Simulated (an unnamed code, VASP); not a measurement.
# TePtSe in two plane-wave programs, part 2 of 2

Wanted: the spread between two codes on one cell, functional and k mesh. The cell is taken from a series of runs on this material, whose earlier steps may have relaxed, scaled, displaced or heated it; both programs get it as it stands.

VASP 6.6.1 and the unnamed code.

So far: The structure; the unnamed code: zone-centre phonons, PBEsol.

## Step 3: VASP: zone-centre phonons, PBEsol

Level of this step: PBEsol; plane waves and PAW (Pt, Se, Te) (VASP).

The same cell, functional and mesh now go to VASP, with its own data sets.

Lines of VASP's logs that name or quote its potential files are left out.

File INCAR:

```
SYSTEM = TePtSe
PREC = Accurate
ENCUT = 500
EDIFF = 1E-08
NELM = 120
ISMEAR = 0
SIGMA = 0.01
LREAL = .FALSE.
ALGO = Normal
GGA = PS
NBANDS = 17
LASPH = .TRUE.
LORBIT = 11
LWAVE = .FALSE.
LCHARG = .FALSE.
ISIF = 2
IBRION = 8
GGA_COMPAT = .FALSE.
EFERMI = MIDGAP
NELMDL = -8
KPAR = 2
```

File POSCAR:

```
TePtSe
1.0
    3.9942083623      0.0000000000      0.0000000000
   -1.9971041812      3.4590859098      0.0000000000
    0.0000000000      0.0000000000     30.0000000000
Pt Se Te
1 1 1
Direct
    0.0000000000      0.0000000000      0.3333536718
    0.3333333333      0.6666666667      0.3733367841
    0.6666666667      0.3333333333      0.2899762107
```

File KPOINTS:

```
Automatic mesh
0
Gamma
9 9 1
0 0 0
```

The projector-augmented-wave data sets are Pt, Se and Te (PBE family, release 64).

Run with:

```bash
$ mpirun -np 2 vasp_std
```

Numbers of over 12 decimals in the logs are rounded to 6 here.

Output:

```text
[banner, memory and clock lines left out]
running    2 mpi-ranks, on    1 nodes
 distrk:  each k-point on    1 cores,    2 groups
 distr:  one band on    1 cores,    1 groups

 POSCAR found type information on POSCAR PtSeTe
 POSCAR found :  3 types and       3 ions
|                                                                             |
|               ----> ADVICE to this user running VASP <----                  |
|                                                                             |
|     You enforced a specific xc type in the INCAR file but a different       |
|     [... a line on the potential file left out ...]
|     I HOPE YOU KNOW WHAT YOU ARE DOING!                                     |
|                                                                             |

 LDA part: xc-table for (Slater+PW92), standard interpolation
 POSCAR, INCAR and KPOINTS ok, starting setup
 FFT: planning ... GRIDC
 FFT: planning ... GRID_SOFT
 FFT: planning ... GRID
 WAVECAR not read
 entering main loop
       N       E                     dE             d eps       ncg     rms          rms(c)
DAV:   1     0.163575701669E+03    0.16358E+03   -0.63587E+03   408   0.859E+02
DAV:   2     0.297891501513E+01   -0.16060E+03   -0.15361E+03   698   0.143E+02
DAV:   3    -0.156614602226E+02   -0.18640E+02   -0.18510E+02   519   0.647E+01
DAV:   4    -0.159621618929E+02   -0.30070E+00   -0.30036E+00   543   0.100E+01
DAV:   5    -0.159696112520E+02   -0.74494E-02   -0.74492E-02   662   0.148E+00
DAV:   6    -0.159696494233E+02   -0.38171E-04   -0.38170E-04   567   0.102E-01
DAV:   7    -0.159696509332E+02   -0.15098E-05   -0.15099E-05   654   0.173E-02
DAV:   8    -0.159696509448E+02   -0.11619E-07   -0.11531E-07   558   0.148E-03    0.116E+01
DAV:   9    -0.154055513846E+02    0.56410E+00   -0.45253E+00   542   0.183E+01    0.748E+00
DAV:  10    -0.152492960494E+02    0.15626E+00   -0.12932E+00   507   0.104E+01    0.299E+00
DAV:  11    -0.151963226338E+02    0.52973E-01   -0.11528E-01   591   0.295E+00    0.738E-01
DAV:  12    -0.151907820076E+02    0.55406E-02   -0.29987E-02   573   0.138E+00    0.238E-01
DAV:  13    -0.151909198223E+02   -0.13781E-03   -0.19756E-03   554   0.289E-01    0.136E-01
DAV:  14    -0.151910238682E+02   -0.10405E-03   -0.31520E-04   557   0.122E-01    0.544E-02
[...]
DAV:  24    -0.151911377756E+02   -0.18349E-05   -0.29990E-08   428   0.662E-04    0.247E-04
DAV:  25    -0.151911385423E+02   -0.76668E-06   -0.10270E-08   458   0.346E-04    0.226E-04
DAV:  26    -0.151911389117E+02   -0.36945E-06   -0.24357E-09   450   0.242E-04    0.610E-05
DAV:  27    -0.151911391591E+02   -0.24737E-06   -0.23250E-09   430   0.116E-04    0.401E-05
DAV:  28    -0.151911392961E+02   -0.13705E-06   -0.26931E-10   430   0.893E-05    0.188E-05
DAV:  29    -0.151911393821E+02   -0.85949E-07   -0.16793E-10   395   0.560E-05    0.129E-05
DAV:  30    -0.151911394006E+02   -0.18544E-07    0.51218E-10   423   0.326E-05    0.126E-05
DAV:  31    -0.151911394090E+02   -0.84133E-08    0.56577E-10   418   0.185E-05
   1 F= -.15191139E+02 E0= -.15191139E+02  d E =0.000000E+00
 Linear response reoptimize wavefunctions to high precision
DAV:   1    -0.151911394117E+02   -0.26723E-08    0.59401E-10   443   0.867E-06
DAV:   2    -0.151911394116E+02    0.15098E-09    0.59384E-10   430   0.193E-06
DAV:   3    -0.151911394117E+02   -0.11278E-09    0.59692E-10   447   0.853E-07
 Linear response DOF=           6
 Linear response progress:
  Degree of freedom:   1/  6
       N       E                     dE             d eps       ncg     rms          rms(c)
RMM:   1    -0.255619278643E+00   -0.25562E+00   -0.25601E-01  2582   0.330E+00
RMM:   2    -0.249812257250E+00    0.58070E-02   -0.73349E-03  2121   0.509E-01    0.190E-01
RMM:   3    -0.249659287698E+00    0.15297E-03   -0.38074E-04  2116   0.120E-01    0.116E-01
RMM:   4    -0.250065393274E+00   -0.40611E-03   -0.61063E-04  2197   0.134E-01    0.197E-02
RMM:   5    -0.250025770644E+00    0.39623E-04   -0.37129E-05  2239   0.377E-02    0.910E-03
RMM:   6    -0.250015079636E+00    0.10691E-04   -0.87728E-06  2322   0.158E-02    0.196E-03
RMM:   7    -0.250004030760E+00    0.11049E-04   -0.12126E-06  2403   0.616E-03    0.130E-03
RMM:   8    -0.249993404038E+00    0.10627E-04   -0.16075E-07  2373   0.268E-03    0.372E-04
RMM:   9    -0.249994240843E+00   -0.83680E-06    0.12755E-07  2453   0.755E-04    0.120E-04
RMM:  10    -0.249995038047E+00   -0.79720E-06   -0.22113E-08  2501   0.324E-04    0.305E-05
RMM:  11    -0.249995150448E+00   -0.11240E-06    0.28885E-08  2561   0.947E-05    0.202E-05
RMM:  12    -0.249995085213E+00    0.65235E-07   -0.29238E-09  2495   0.391E-05    0.369E-06
RMM:  13    -0.249995084529E+00    0.68351E-09   -0.93129E-09  2602   0.116E-05    0.246E-06
 first order change of Fermi-energy  -0.38593E-03
 force on displaced ion       1 direction 1 : -11.343  -0.000   0.001
 Linear response progress:
  Degree of freedom:   2/  6
       N       E                     dE             d eps       ncg     rms          rms(c)
RMM:   1    -0.286835248654E+00   -0.28684E+00   -0.25252E-01   767   0.330E+00
RMM:   2    -0.282157478875E+00    0.46778E-02   -0.69768E-03   639   0.524E-01    0.202E-01
RMM:   3    -0.281866646032E+00    0.29083E-03   -0.62168E-04   639   0.151E-01    0.115E-01
[...]
RMM:  16    -0.282200827957E+00   -0.37065E-08    0.48470E-08   782   0.422E-05    0.388E-06
 first order change of Fermi-energy   0.18990E+00
 force on displaced ion       1 direction 3 :  -0.000  -0.000 -14.029
 Linear response progress:
  Degree of freedom:   3/  6
       N       E                     dE             d eps       ncg     rms          rms(c)
RMM:   1    -0.781578446209E-01   -0.78158E-01    0.66626E-02  3322   0.147E+00
RMM:   2    -0.772625921193E-01    0.89525E-03   -0.25315E-03  2192   0.258E-01    0.101E-01
RMM:   3    -0.772141476599E-01    0.48444E-04   -0.11778E-04  2277   0.552E-02    0.569E-02
RMM:   4    -0.772126469107E-01    0.15007E-05   -0.32041E-05  2379   0.339E-02    0.626E-03
RMM:   5    -0.772075657413E-01    0.50812E-05   -0.94660E-07  2476   0.626E-03    0.220E-03
RMM:   6    -0.772034309392E-01    0.41348E-05   -0.23939E-07  2482   0.219E-03    0.387E-04
RMM:   7    -0.772038664280E-01   -0.43549E-06   -0.83727E-08  2531   0.589E-04    0.151E-04
RMM:   8    -0.772041297055E-01   -0.26328E-06   -0.49599E-08  2521   0.237E-04    0.660E-05
RMM:   9    -0.772041849638E-01   -0.55258E-07   -0.10182E-08  2511   0.101E-04    0.318E-05
RMM:  10    -0.772041942098E-01   -0.92460E-08   -0.86883E-09  2388   0.715E-05    0.763E-06
 first order change of Fermi-energy   0.23740E-03
 force on displaced ion       2 direction 1 :  -5.754  -0.000   0.002
 Linear response progress:
  Degree of freedom:   4/  6
       N       E                     dE             d eps       ncg     rms          rms(c)
RMM:   1    -0.109708091402E+00   -0.10971E+00    0.56267E-02   917   0.138E+00
RMM:   2    -0.108841521761E+00    0.86657E-03   -0.21952E-03   656   0.239E-01    0.150E-01
RMM:   3    -0.108687779482E+00    0.15374E-03   -0.14866E-04   684   0.543E-02    0.948E-02
RMM:   4    -0.108587407529E+00    0.10037E-03   -0.62221E-05   721   0.412E-02    0.110E-02
RMM:   5    -0.108615002719E+00   -0.27595E-04   -0.36772E-06   720   0.102E-02    0.635E-03
RMM:   6    -0.108622732510E+00   -0.77298E-05   -0.60220E-07   733   0.349E-03    0.259E-03
RMM:   7    -0.108628115139E+00   -0.53826E-05   -0.15073E-07   726   0.215E-03    0.137E-03
RMM:   8    -0.108626952905E+00    0.11622E-05   -0.71842E-08   728   0.141E-03    0.653E-04
RMM:   9    -0.108628406677E+00   -0.14538E-05   -0.57891E-09   725   0.396E-04    0.287E-04
RMM:  10    -0.108630595621E+00   -0.21889E-05    0.19393E-08   720   0.298E-04    0.157E-04
RMM:  11    -0.108633325634E+00   -0.27300E-05    0.60459E-08   728   0.359E-04    0.887E-05
RMM:  12    -0.108634424135E+00   -0.10985E-05   -0.64178E-08   771   0.302E-04    0.933E-05
RMM:  13    -0.108634623899E+00   -0.19976E-06    0.31824E-08   770   0.184E-04    0.566E-05
RMM:  14    -0.108634702115E+00   -0.78216E-07   -0.41909E-08   780   0.891E-05    0.189E-05
RMM:  15    -0.108634730090E+00   -0.27974E-07   -0.33422E-08   778   0.428E-05    0.867E-06
RMM:  16    -0.108634747504E+00   -0.17415E-07    0.63378E-09   781   0.376E-05    0.356E-06
RMM:  17    -0.108634776071E+00   -0.28566E-07    0.48514E-09   771   0.274E-05    0.503E-06
RMM:  18    -0.108634777852E+00   -0.17815E-08   -0.56165E-10   717   0.155E-05    0.112E-06
 first order change of Fermi-energy  -0.65635E+00
 force on displaced ion       2 direction 3 :  -0.000  -0.000  -8.117
 Linear response progress:
  Degree of freedom:   5/  6
       N       E                     dE             d eps       ncg     rms          rms(c)
RMM:   1    -0.422572795835E-01   -0.42257E-01    0.36037E-02  3457   0.105E+00
RMM:   2    -0.417725367261E-01    0.48474E-03   -0.19667E-03  2340   0.225E-01    0.927E-02
RMM:   3    -0.416987979332E-01    0.73739E-04   -0.99007E-05  2265   0.569E-02    0.605E-02
RMM:   4    -0.416320940556E-01    0.66704E-04   -0.28037E-05  2381   0.310E-02    0.947E-03
RMM:   5    -0.416228416818E-01    0.92524E-05   -0.11474E-06  2468   0.685E-03    0.468E-03
RMM:   6    -0.416176844709E-01    0.51572E-05   -0.15663E-07  2478   0.260E-03    0.162E-03
RMM:   7    -0.416173148827E-01    0.36959E-06   -0.77175E-08  2516   0.719E-04    0.688E-04
RMM:   8    -0.416172246014E-01    0.90281E-07   -0.68476E-08  2518   0.272E-04    0.200E-04
RMM:   9    -0.416172222772E-01    0.23242E-08   -0.25098E-08  2527   0.101E-04    0.738E-05
 first order change of Fermi-energy   0.26179E-03
 force on displaced ion       3 direction 1 :  -7.832  -0.000  -0.001
 Linear response progress:
  Degree of freedom:   6/  6
       N       E                     dE             d eps       ncg     rms          rms(c)
RMM:   1    -0.752497931616E-01   -0.75250E-01    0.26875E-02   942   0.102E+00
RMM:   2    -0.742723166211E-01    0.97748E-03   -0.13820E-03   666   0.205E-01    0.144E-01
RMM:   3    -0.740677626015E-01    0.20455E-03   -0.13014E-04   717   0.573E-02    0.975E-02
RMM:   4    -0.739106699246E-01    0.15709E-03   -0.10433E-04   730   0.483E-02    0.174E-02
RMM:   5    -0.739295831368E-01   -0.18913E-04   -0.62273E-06   729   0.147E-02    0.126E-02
RMM:   6    -0.739424248553E-01   -0.12842E-04   -0.18355E-06   728   0.641E-03    0.302E-03
RMM:   7    -0.739459881828E-01   -0.35633E-05   -0.34221E-07   730   0.330E-03    0.201E-03
RMM:   8    -0.739456708872E-01    0.31730E-06   -0.14651E-07   734   0.197E-03    0.117E-03
RMM:   9    -0.739477369463E-01   -0.20661E-05   -0.38997E-08   740   0.663E-04    0.622E-04
RMM:  10    -0.739520412473E-01   -0.43043E-05   -0.48255E-08   733   0.669E-04    0.308E-04
RMM:  11    -0.739539810272E-01   -0.19398E-05   -0.16726E-08   743   0.401E-04    0.192E-04
RMM:  12    -0.739551692569E-01   -0.11882E-05    0.10432E-08   756   0.279E-04    0.156E-04
RMM:  13    -0.739557521759E-01   -0.58292E-06    0.35063E-07   766   0.196E-04    0.632E-05
RMM:  14    -0.739558157157E-01   -0.63540E-07    0.32127E-07   789   0.119E-04    0.228E-05
RMM:  15    -0.739558391329E-01   -0.23417E-07    0.95649E-08   782   0.926E-05    0.290E-05
RMM:  16    -0.739558724373E-01   -0.33304E-07    0.75023E-08   804   0.640E-05    0.125E-05
RMM:  17    -0.739559090786E-01   -0.36641E-07    0.75522E-08   768   0.296E-05    0.435E-06
RMM:  18    -0.739559301883E-01   -0.21110E-07   -0.27639E-09   779   0.269E-05    0.433E-06
RMM:  19    -0.739559430878E-01   -0.12899E-07    0.52664E-08   703   0.108E-05    0.317E-06
RMM:  20    -0.739559444458E-01   -0.13580E-08    0.27951E-08   675   0.717E-06    0.944E-07
 first order change of Fermi-energy   0.46646E+00
 force on displaced ion       3 direction 3 :  -0.000   0.000  -9.276
 Linear response finished
```

OUTCAR, selected parts (step 3):

```text
ion  position               nearest neighbor table
   1  0.000  0.000  0.333-   2 2.60   2 2.60   2 2.60   3 2.65   3 2.65   3 2.65
   2  0.333  0.667  0.373-   1 2.60   1 2.60   1 2.60
   3  0.667  0.333  0.290-   1 2.65   1 2.65   1 2.65

  LATTYP: Found a hexagonal cell.
 ALAT       =     3.9942083623
 C/A-ratio  =     7.5108750668

 Subroutine GETGRP returns: Found  6 space group operations
 (whereof  6 operations were pure point group operations)

The static configuration has the point symmetry C_3v.

 Found     12 irreducible k-points:

   k-points           NKPTS =     12   k-points in BZ     NKDIM =     12   number of bands    NBANDS=     17

   dimension x,y,z NGX =    30 NGY =   30 NGZ =  224
   dimension x,y,z NGXF=    60 NGYF=   60 NGZF=  448

   ENCUT  =  500.0 eV  36.75 Ry    6.06 a.u.   7.28  7.28 54.70*2*pi/ulx,y,z

   NELECT =      22.0000    total number of electrons

 k-points in reciprocal lattice and weights: Automatic mesh
   0.00000000  0.00000000  0.00000000       0.012
   0.11111111  0.00000000  0.00000000       0.074
   0.22222222  0.00000000  0.00000000       0.074
   0.33333333 -0.00000000  0.00000000       0.074
   0.44444444  0.00000000  0.00000000       0.074
   0.11111111  0.11111111  0.00000000       0.074
   0.22222222  0.11111111  0.00000000       0.148
   0.33333333  0.11111111  0.00000000       0.148
   0.44444444  0.11111111  0.00000000       0.074
   0.22222222  0.22222222  0.00000000       0.074
   0.33333333  0.22222222  0.00000000       0.148
   0.33333333  0.33333333  0.00000000       0.025

 average (electrostatic) potential at core
       1 -77.3605       2 -61.3716       3 -97.5989

  Total       -2.6827827     -2.6827827     -0.0132956      0.0000000      0.0000000      0.0000000
  in kB      -10.3700955    -10.3700955     -0.0513931      0.0000000      0.0000000      0.0000000
  external PRESSURE =      -6.9305280 kB  Pullay stress =       0.0000000 kB

  energy-cutoff  :      500.00
  volume of cell :      414.49
      direct lattice vectors                 reciprocal lattice vectors
     3.994208362  0.000000000  0.000000000     0.250362502  0.144546858  0.000000000
    -1.997104181  3.459085910  0.000000000     0.000000000  0.289093716  0.000000000
     0.000000000  0.000000000 30.000000000     0.000000000  0.000000000  0.033333333

 POSITION                                       TOTAL-FORCE (eV/Angst)
 -----------------------------------------------------------------------------------
      0.00000      0.00000     10.00061        -0.000000      0.000000     -0.000058
     -0.00000      2.30606     11.20010         0.000000      0.000000      0.000905
      1.99710      1.15303      8.69929        -0.000000     -0.000000     -0.000848
 -----------------------------------------------------------------------------------
    total drift:                               -0.000000     -0.000000     -0.000050

 Eigenvectors and eigenvalues of the dynamical matrix
 ----------------------------------------------------

   1 f  =    5.972183 THz    37.524331 2PiTHz  199.210573 cm-1    24.698952 meV
             X         Y         Z           dx          dy          dz
      0.000000  0.000000 10.000610     0.000000   -0.000000   -0.665964
     -0.000000  2.306057 11.200104     0.000000   -0.000000    0.691766
      1.997104  1.153029  8.699286    -0.000000    0.000000    0.279200

   2 f  =    5.269754 THz    33.110842 2PiTHz  175.780076 cm-1    21.793942 meV
             X         Y         Z           dx          dy          dz
      0.000000  0.000000 10.000610     0.308423   -0.641317    0.000000
     -0.000000  2.306057 11.200104    -0.226954    0.471914   -0.000000
      1.997104  1.153029  8.699286    -0.202997    0.422100    0.000000

   3 f  =    5.269754 THz    33.110842 2PiTHz  175.780076 cm-1    21.793942 meV
             X         Y         Z           dx          dy          dz
      0.000000  0.000000 10.000610    -0.641317   -0.308423   -0.000000
     -0.000000  2.306057 11.200104     0.471914    0.226954    0.000000
      1.997104  1.153029  8.699286     0.422100    0.202997   -0.000000

   4 f  =    4.979911 THz    31.289701 2PiTHz  166.111938 cm-1    20.595246 meV
             X         Y         Z           dx          dy          dz
      0.000000  0.000000 10.000610     0.000000   -0.000000    0.266152
     -0.000000  2.306057 11.200104     0.000000    0.000000    0.569973
      1.997104  1.153029  8.699286    -0.000000    0.000000   -0.777364

   5 f  =    4.387581 THz    27.567985 2PiTHz  146.353954 cm-1    18.145569 meV
             X         Y         Z           dx          dy          dz
      0.000000  0.000000 10.000610    -0.038014    0.079046   -0.000000
     -0.000000  2.306057 11.200104    -0.315374    0.655785    0.000000
      1.997104  1.153029  8.699286     0.294835   -0.613077   -0.000000

   6 f  =    4.387581 THz    27.567985 2PiTHz  146.353954 cm-1    18.145569 meV
             X         Y         Z           dx          dy          dz
      0.000000  0.000000 10.000610    -0.079046   -0.038014   -0.000000
     -0.000000  2.306057 11.200104    -0.655785   -0.315374    0.000000
      1.997104  1.153029  8.699286     0.613077    0.294835   -0.000000

   7 f/i=    0.000338 THz     0.002121 2PiTHz    0.011259 cm-1     0.001396 meV
             X         Y         Z           dx          dy          dz
      0.000000  0.000000 10.000610    -0.000000   -0.000000    0.696889
     -0.000000  2.306057 11.200104    -0.000000   -0.000000    0.443387
      1.997104  1.153029  8.699286    -0.000000   -0.000000    0.563696

   8 f/i=    0.001885 THz     0.011842 2PiTHz    0.062868 cm-1     0.007795 meV
             X         Y         Z           dx          dy          dz
      0.000000  0.000000 10.000610     0.673427    0.179972    0.000000
     -0.000000  2.306057 11.200104     0.428008    0.114384    0.000000
      1.997104  1.153029  8.699286     0.544651    0.145557    0.000000

   9 f/i=    0.001885 THz     0.011842 2PiTHz    0.062868 cm-1     0.007795 meV
             X         Y         Z           dx          dy          dz
      0.000000  0.000000 10.000610    -0.179972    0.673427   -0.000000
     -0.000000  2.306057 11.200104    -0.114384    0.428008   -0.000000
      1.997104  1.153029  8.699286    -0.145557    0.544651   -0.000000

 ELASTIC MODULI CONTR FROM IONIC RELAXATION (kBar)
 Direction    XX          YY          ZZ          XY          YZ          ZX
 --------------------------------------------------------------------------------
 XX        -119.0693    -76.7707   -110.9155      0.0000     43.8263     -0.0000
 YY         -76.7707   -119.0693   -110.9155      0.0000    -43.8263      0.0000
 ZZ        -110.9155   -110.9155   -126.2106      0.0000     -0.0000     -0.0000
 XY           0.0000      0.0000      0.0000    -21.1493      0.0000     40.1753
 YZ          43.8263    -43.8263     -0.0000      0.0000   -101.2896      0.0000
 ZX          -0.0000      0.0000     -0.0000     40.1753      0.0000    -84.5681
 --------------------------------------------------------------------------------
```

Energies printed during the response cycles are not total energies of the cell.

## Step 4: Differences

Known differences besides the potentials themselves: fixed occupations in the unnamed code, narrow Gaussian smearing in VASP; the unnamed code cuts the interaction across the vacuum, VASP repeats the sheet without a dipole correction; the data sets hold 50 valence electrons in the unnamed code (on its PAW soft_1 files) and 22 in VASP; the cutoff is 420 eV in the unnamed code and 500 eV in VASP; the unnamed code makes its cores anew for this functional, VASP keeps those of its PBE data sets. Total energies have different zeros and are not compared.

The two programs side by side:

| quantity | unnamed code | VASP | difference |
| --- | --- | --- | --- |
| optical mode 1 to 2 (cm⁻¹) | 146.2 | 146.4 | -0.13 % |
| optical mode 3 (cm⁻¹) | 165.7 | 166.1 | -0.27 % |
| optical mode 4 to 5 (cm⁻¹) | 175.4 | 175.8 | -0.24 % |
| optical mode 6 (cm⁻¹) | 198.9 | 199.2 | -0.17 % |

Modes are paired by rising frequency, not by their patterns, so a pair may set unlike modes beside each other; they are those without the splitting of longitudinal modes. Where the cell holds vacuum, a pressure given here is an average over it and none of the material.

## Step 5: What came out

| Quantity | Value |
| --- | --- |
| r.m.s. difference of the optical zone-centre modes, each program's sorted by frequency (zone-centre phonons, PBEsol) | 0.35 cm⁻¹ |

What this shows: The r.m.s. difference of the optical zone-centre modes, each program's sorted by frequency is 0.35 cm⁻¹ (zone-centre phonons, PBEsol). The data sets hold unlike numbers of valence electrons (50 in the unnamed code and 22 in VASP), so part of the differences may come from the potentials. How closely two codes agree says nothing of how well the functional describes the real material.

[Lines on the potential files, build, host, timing and source positions are cut from VASP's logs without a mark.]

[Logs are printed without paths, hosts, clocks, repeated set-up lines and the standing remarks that a program may print on its own settings, such as how far it seeks lower states.]

[Hosts, paths, dates, database ids (printed as entryN), source tags and the programs' standing remarks are cut or masked in the printed files.]

[VASP runs that did not converge can be left out without a line of their own.]
